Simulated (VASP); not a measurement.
Input:

```
CELL_PARAMETERS angstrom
      0.00000     2.26000     2.26000
      2.26000     0.00000     2.26000
      2.26000     2.26000     0.00000
ATOMIC_POSITIONS crystal
  Sc 0.00000 0.00000 0.00000
```

These are r2SCAN+rVV10, VASP's PBE PAW potentials (set 64) (plane waves; VASP) values and carry that method's errors. Run with 400 eV cut-off, 13×13×13 Γ-centred mesh, first-order Methfessel-Paxton smearing of 0.10 eV, potentials Sc_sv.

Energy and stress use the plane-wave basis of the starting cell.

**Question.** The ions, cell shape and volume are relaxed. Which structure does the run end with?

**Answer.** 
```
CELL_PARAMETERS angstrom
      0.00000     2.31719     2.31719
      2.31719     0.00000     2.31719
      2.31719     2.31719     0.00000
ATOMIC_POSITIONS crystal
  Sc 0.00000 0.00000 0.00000
```
Space group Fm-3m (225), at a tolerance of 0.03 Å.

**Question.** How do energy and volume change from the first to the last step?

**Answer.** The energy (σ→0) changes by -24.0 meV/atom and the volume by +7.8 %, in 3 ionic steps.

The structure comes from a measured Sc entry (Fm-3m) of the Crystallography Open Database, whose conditions weren't checked. It is fcc, whereas scandium's stable form at ambient conditions is hcp. This run relaxes it. Symmetry was kept, so distortions that lower it aren't found.
